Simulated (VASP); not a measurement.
# GdVC2 (Amm2) in VASP: single point with PBE+U

Aim: the single point of GdVC2 with PBE+U.

Everything below comes from runs of VASP 6.6.1. Logs are shortened: lines on timing, memory, paths and dates and some standing lists are left out, and cuts for length are marked.

## Step 1: The cell of the first run

It takes space group Amm2 (No. 38, orthorhombic). Conventional cell: a = 3.751 Å, b = 4.749 Å, c = 6.084 Å, α = 90.00°, β = 90.00°, γ = 90.00°. Gd (site symmetry mm2) has 8 C at 2.59 to 2.86 Å and 6 V at 3.07 to 3.15 Å within 3.4 Å. Within 2.6 Å of V (site symmetry mm2) lie 4 C at 1.98 to 2.06 Å. C (site symmetry m) has 1 C at 1.47 Å and 2 V at 1.98 to 2.06 Å within 2.1 Å.

## Step 2: Single point, PBE+U, collinear spin, antiferromagnetic start

INCAR reads:

```
SYSTEM = GdVC2
PREC = Accurate
ENCUT = 520
EDIFF = 1E-7
ISMEAR = -1
SIGMA = 0.1
LREAL = .FALSE.
LASPH = .TRUE.
NELM = 150
ALGO = Normal
ISIF = 2
LWAVE = .FALSE.
LCHARG = .FALSE.
ISPIN = 2
MAGMOM = 7 -7 0 0 0 0 0 0
LORBIT = 11
LMAXMIX = 6
LDAU = .TRUE.
LDAUTYPE = 2
LDAUL = 3 -1 -1
LDAUU = 6 0 0
LDAUJ = 0 0 0
LDAUPRINT = 1
GGA = PE
NBANDS = 53
KPAR = 4
```

KPOINTS reads:

```
regular mesh
0
G
  10 5 10
  0 0 0
```

POSCAR reads:

```
GdVC2
1.0
    3.7512420500      0.0000000000      0.0000000000
    0.0000000000      4.7493420000      6.0836766600
    0.0000000000      0.0000000000      6.0836766600
Gd V C
2 2 4
Direct
    0.0000000000      0.0000000000      0.9757388600
    0.0000000000      0.5000000000      0.9757388600
    0.5000000000      0.0000000000      0.3923860700
    0.5000000000      0.5000000000      0.3923860700
    0.5000000000      0.1551012100      0.5533300400
    0.5000000000      0.6551012100      0.5533300400
    0.5000000000      0.8448987900      0.8635324600
    0.5000000000      0.3448987900      0.8635324600
```

Potentials or basis: VASP PAW PBE potentials, release 64 (Gd, V_sv, C).

Run with:

```sh
cat potpaw_PBE.64/Gd/POTCAR potpaw_PBE.64/V_sv/POTCAR potpaw_PBE.64/C/POTCAR > POTCAR
mpirun -np 4 vasp_std > vasp.out
```

OUTCAR:

```text
SYSTEM = GdVC2
   PREC = Accurate
   ENCUT = 520
   EDIFF = 1E-7
   ISMEAR = -1
   LREAL = .FALSE.
   LASPH = .TRUE.
   NELM = 150
   ISIF = 2
   ISPIN = 2
   LORBIT = 11
   GGA = PE

 ion  position               nearest neighbor table
   1  0.000  0.000  0.976-   7 2.59   7 2.59   5 2.59   5 2.59   4 3.07   4 3.07   4 3.07   4 3.07
                             3 3.15   3 3.15
   2  0.000  0.500  0.976-   8 2.59   8 2.59   6 2.59   6 2.59   3 3.07   3 3.07   3 3.07   3 3.07
                             4 3.15   4 3.15
   3  0.500  0.000  0.392-   8 1.98   6 1.98   5 2.06   7 2.06   2 3.07   2 3.07   2 3.07   2 3.07
                             1 3.15   1 3.15
   4  0.500  0.500  0.392-   7 1.98   5 1.98   6 2.06   8 2.06   1 3.07   1 3.07   1 3.07   1 3.07
                             2 3.15   2 3.15
   5  0.500  0.155  0.553-   7 1.47   4 1.98   3 2.06   1 2.59   1 2.59
   6  0.500  0.655  0.553-   8 1.47   3 1.98   4 2.06   2 2.59   2 2.59
   7  0.500  0.845  0.864-   5 1.47   4 1.98   3 2.06   1 2.59   1 2.59
   8  0.500  0.345  0.864-   6 1.47   3 1.98   4 2.06   2 2.59   2 2.59

  LATTYP: Found a simple orthorhombic cell.
 ALAT       =     3.7512420500
 B/A-ratio  =     1.2660718601
 C/A-ratio  =     1.6217766220

  Lattice vectors:

 A1 = (   3.7512420500,   0.0000000000,   0.0000000000)
 A2 = (   0.0000000000,   4.7493420000,   0.0000000000)
 A3 = (   0.0000000000,   0.0000000000,   6.0836766600)

Analysis of symmetry for initial positions (statically):
=====================================================================
 Subroutine PRICEL returns following result:

  LATTYP: Found a base centered orthorhombic cell.
 ALAT       =     4.7493420000
 B/A-ratio  =     1.2809514792
 C/A-ratio  =     0.7898445827
[... 12 lines left out ...]
 Subroutine GETGRP returns: Found  4 space group operations
 (whereof  4 operations were pure point group operations)
 out of a pool of  8 trial point group operations.

The static configuration has the point symmetry C_2v.

Analysis of symmetry for dynamics (positions and initial velocities):
=====================================================================
 Subroutine PRICEL returns following result:

[... 274 lines left out ...]
  o =  0.9930  v =  0.0000  0.0000  0.0000  0.0000  0.0000  0.0000  0.0000  0.0000 -1.0000  0.0000  0.0000 -0.0000  0.0000  0.0000      0.0000  0.0000  0.0000  0.0000  0.0000  0.0000  0.0000  0.0000  0.0000  0.0000  0.0000  0.0000  0.0000  0.0000

 number of electron      77.9999980 magnetization      -0.0000000

 Free energy of the ion-electron system (eV)
  ---------------------------------------------------
  ext. energy  EPLUGINS =         0.00000000
  ---------------------------------------------------
  free energy    TOTEN  =       -79.36837950 eV

  energy without entropy =      -79.26827764  energy(sigma->0) =      -79.31832857

 E-fermi :   6.1278     XC(G=0): -11.7172

 val. band max:        6.1095324520   @ k =   0.5000   0.4000   0.1000
 cond. band min:       6.1313692930   @ k =   0.3000   0.4000   0.1000
 fundamental gap:      0.0218368410
 Fermi energy:         6.1278069117

 spin component 1

 k-point     1 :       0.0000    0.0000    0.0000
  band No.  band energies     occupation
      1     -58.0765      1.00000
      2     -58.0721      1.00000
      3     -38.6218      1.00000
      4     -35.4645      1.00000
      5     -32.1983      1.00000
      6     -32.1783      1.00000
[... 2585 lines left out ...]
     50      10.0294      0.00000
     51      10.0903      0.00000

 [... further k-points ...]

 [bands above 51 left out]

------------------------ aborting loop because EDIFF is reached ----------------------------------------

  FORCE on cell =-STRESS in cart. coord.  units (eV):
  Direction    XX          YY          ZZ          XY          YZ          ZX
  --------------------------------------------------------------------------------------
  -------------------------------------------------------------------------------------
  Total        0.1050830      0.3201913      0.2569859      0.0000000      0.0000000      0.0000000
  in kB        1.5533469      4.7330973      3.7987901      0.0000000      0.0000000      0.0000000
  external PRESSURE =       3.3617448 kB  Pullay stress =       0.0000000 kB

 VOLUME and BASIS-vectors are now :
 -----------------------------------------------------------------------------
  energy-cutoff  :      520.00
  volume of cell :      108.39
      direct lattice vectors                 reciprocal lattice vectors
     3.751242050  0.000000000  0.000000000     0.266578372  0.000000000  0.000000000
     0.000000000  4.749342000  6.083676660     0.000000000  0.210555483  0.000000000
     0.000000000  0.000000000  6.083676660     0.000000000 -0.210555483  0.164374285

 POSITION                                       TOTAL-FORCE (eV/Angst)
 -----------------------------------------------------------------------------------
      0.00000      0.00000      5.93608        -0.000000      0.000000      0.018497
      0.00000      2.37467      8.97792        -0.000000      0.000000      0.018497
      1.87562      0.00000      2.38715        -0.000000      0.000000     -0.015147
      1.87562      2.37467      5.42899        -0.000000      0.000000     -0.015147
      1.87562      0.73663      4.30987         0.000000      0.049174     -0.001675
      1.87562      3.11130      7.35170         0.000000      0.049174     -0.001675
      1.87562      4.01271     10.39354        -0.000000     -0.049174     -0.001675
      1.87562      1.63804      7.35170         0.000000     -0.049174     -0.001675
 -----------------------------------------------------------------------------------
    total drift:                                0.000000      0.000068     -0.001406

  FREE ENERGIE OF THE ION-ELECTRON SYSTEM (eV)
  ---------------------------------------------------
  free  energy   TOTEN  =       -79.3683795023 eV

  energy  without entropy=      -79.2682776358  energy(sigma->0) =      -79.31832857

 total charge

# of ion       s       p       d       f       tot
--------------------------------------------------
    1        2.032   5.637   0.577   6.965  15.211
    2        2.032   5.637   0.577   6.965  15.211
    3        2.296   6.285   3.145   0.000  11.726
    4        2.296   6.285   3.145   0.000  11.726
    5        0.874   1.561   0.000   0.000   2.435
    6        0.874   1.561   0.000   0.000   2.435
    7        0.874   1.561   0.000   0.000   2.435
    8        0.874   1.561   0.000   0.000   2.435
--------------------------------------------------
tot         12.153  30.089   7.444  13.929  63.615

 magnetization (x)

# of ion       s       p       d       f       tot
--------------------------------------------------
    1       -0.004  -0.085   0.082   6.898   6.891
    2        0.004   0.085  -0.082  -6.898  -6.891
    3        0.001  -0.002  -0.005   0.000  -0.006
    4       -0.001   0.002   0.005   0.000   0.006
    5        0.000   0.001   0.000   0.000   0.001
    6       -0.000  -0.001   0.000   0.000  -0.001
    7        0.000   0.001   0.000   0.000   0.001
    8       -0.000  -0.001   0.000   0.000  -0.001
--------------------------------------------------
tot          0.000   0.000   0.000   0.000   0.000
```

OSZICAR:

```text
N       E                     dE             d eps       ncg     rms          rms(c)
DAV:   1     0.809283481131E+03    0.80928E+03   -0.32594E+04 35888   0.711E+03
DAV:   2     0.109426355876E+03   -0.69986E+03   -0.64087E+03 35095   0.974E+02
[... 29 lines left out ...]
DAV:  32    -0.793683791027E+02    0.56806E-06   -0.38733E-06 42052   0.216E-02    0.308E-01
DAV:  33    -0.793683795198E+02   -0.41709E-06   -0.22172E-06 30154   0.877E-03    0.128E-01
DAV:  34    -0.793683798439E+02   -0.32411E-06   -0.53269E-07 31276   0.916E-03    0.788E-02
DAV:  35    -0.793683796452E+02    0.19875E-06   -0.10135E-07 21134   0.460E-03    0.277E-02
DAV:  36    -0.793683795276E+02    0.11758E-06   -0.35952E-08 19482   0.477E-03    0.482E-03
DAV:  37    -0.793683795023E+02    0.25273E-07   -0.34584E-08 19144   0.363E-03
   1 F= -.79368380E+02 E0= -.79318329E+02  d E =-.100102E+00  mag=     0.0000
```

Run time: 12 min. Hardware: 4 MPI ranks of AMD EPYC 9R45 (Zen 5), shared host; peak memory 1 GiB.

Results:

* Free energy: -79.3684 eV
* Pressure: 0.3 GPa
* Largest force: 0.049 eV/Å
* Band gap on the k mesh: zero (filled and empty bands overlap)
* Net moment: 0.00 μB per cell
* Site moments: Gd +6.89, -6.89; V -0.01, +0.01; C +0.00, -0.00 (each value once) μB
* Valence electrons inside the program's atomic spheres: Gd 15.21; V 11.73; C 2.44

Forces on the atoms (eV/Å):
```
Gd   0.000  0.000  0.018
Gd   0.000  0.000  0.018
V    0.000  0.000 -0.015
V    0.000  0.000 -0.015
C    0.000  0.049 -0.002
C    0.000  0.049 -0.002
C    0.000 -0.049 -0.002
C    0.000 -0.049 -0.002
```

Levels at points of the mesh, in eV from the Fermi level:
Spin up:
| k point | band 35 | band 36 | band 37 | band 38 | band 39 | band 40 | band 41 | band 42 | band 43 | band 44 |
| --- | --- | --- | --- | --- | --- | --- | --- | --- | --- | --- |
| (0.00, 0.00, 0.00) | -2.12 | -1.74 | -1.54 | -0.42 | -0.39 | 0.40 | 0.83 | 1.66 | 1.75 | 2.12 |
| (0.50, 0.00, 0.00) | -1.79 | -1.54 | -1.43 | -0.40 | -0.21 | 0.74 | 1.14 | 1.24 | 1.35 | 1.35 |
| (0.00, 0.00, 0.50) | -2.26 | -1.01 | -0.99 | -0.74 | -0.62 | 0.43 | 0.49 | 0.92 | 1.12 | 1.89 |
| (0.50, 0.00, 0.50) | -2.35 | -1.55 | -1.52 | -0.56 | -0.38 | 1.04 | 1.08 | 1.48 | 1.48 | 1.68 |
Spin down:
```csv
k point,band 35,band 36,band 37,band 38,band 39,band 40,band 41,band 42,band 43,band 44
"(0.00, 0.00, 0.00)",-2.12,-1.74,-1.54,-0.42,-0.39,0.40,0.83,1.66,1.75,2.12
"(0.50, 0.00, 0.00)",-1.79,-1.54,-1.43,-0.40,-0.21,0.74,1.14,1.24,1.35,1.35
"(0.00, 0.00, 0.50)",-2.26,-1.01,-0.99,-0.74,-0.62,0.43,0.49,0.92,1.12,1.89
"(0.50, 0.00, 0.50)",-2.35,-1.55,-1.52,-0.56,-0.38,1.04,1.08,1.48,1.48,1.68
```

Eigenvalues of the final occupation matrices:
| site | spin | trace | eigenvalues |
| --- | --- | --- | --- |
| site 1 f | 1 | 6.94 | 0.99 0.99 0.99 0.99 0.99 0.99 0.99 |
| site 1 f | 2 | 0.03 | 0.00 0.00 0.00 0.00 0.01 0.01 0.01 |
| site 2 f | 1 | 0.03 | 0.00 0.00 0.00 0.00 0.01 0.01 0.01 |
| site 2 f | 2 | 6.94 | 0.99 0.99 0.99 0.99 0.99 0.99 0.99 |

Caveat: spin-orbit coupling is left out, which moves the levels of the heavy elements. The state reached can hang on the start; a lower one may exist.
